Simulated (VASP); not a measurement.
VASP runs on NiRu$_{3}$ (space group Fm-3m) share one base input (PBE GGA, plane waves, VASP's PBE PAW potentials (set 64)) and change the settings named in each case.

File KPOINTS:
```
kpoints
0
Gamma
5 5 5
```

### POSCAR
```
NiRu3
1
    0.0000000000     3.2138060000     3.2138060000
    3.2138060000     0.0000000000     3.2138060000
    3.2138060000     3.2138060000     0.0000000000
Ni Ru
1 3
Direct
  0.0000000000   0.0000000000   0.0000000000
  0.5000000000   0.5000000000   0.5000000000
  0.2500000000   0.2500000000   0.2500000000
  0.7500000000   0.7500000000   0.7500000000
```

**INCAR**
```
SYSTEM = NiRu3
PREC = Accurate
ENCUT = 300
EDIFF = 1E-6
NELM = 100
ALGO = Normal
LREAL = .FALSE.
LASPH = .TRUE.
ISMEAR = 0
SIGMA = 0.272
GGA = PE
LMAXMIX = 4
LWAVE = .FALSE.
LCHARG = .FALSE.
ISIF = 2
ISPIN = 2
MAGMOM = 2.0 0.0 0.0 0.0
LORBIT = 11
```

POTCAR, in this order: Ni Ru_pv (PBE.64 set). Program: vasp_std.

| change | E(σ→0) (eV/atom) | pressure (GPa) | −TS (eV) |
|---|---|---|---|
| base run | -7.4662 | -30.80 | -0.2961 |
| GGA = PS | -8.1233 | -38.07 | -0.3050 |
| GGA_COMPAT = .FALSE., ISPIN removed, LNONCOLLINEAR = .TRUE., LSORBIT = .TRUE., MAGMOM = 0.0 0.0 2.0 0.0 0.0 0.0 0.0 0.0 0.0 0.0 0.0 0.0, program vasp_ncl | -7.5374 | -32.24 | -0.4121 |
| KPOINTS 7×7×7 Γ-centred mesh | -7.4440 | -32.79 | -0.3784 |
 Energies of different potentials or functionals have different zeros.  At 300 eV the pressure can carry a Pulay error. The 5×5×5 mesh is not converged: going to 7×7×7 shifts the pressure by more than the spin-orbit row does, and −TS by a similar amount, so the spin-orbit changes in these two columns can't be told from mesh error.

Left out are runs that ran out of time, are held back, or changed the cell or the kind of run, fixed moments of cells without a moment, rows past the twelfth, gaps on odd meshes, pressures of charged cells and columns that move by less than the noise.

The structure was generated: NiRu3 was put into an ordered model structure, which need not be its known phase. The cell was not relaxed at this level and is strongly stretched, as the large negative pressures show, so the values are not those of the equilibrium volume.
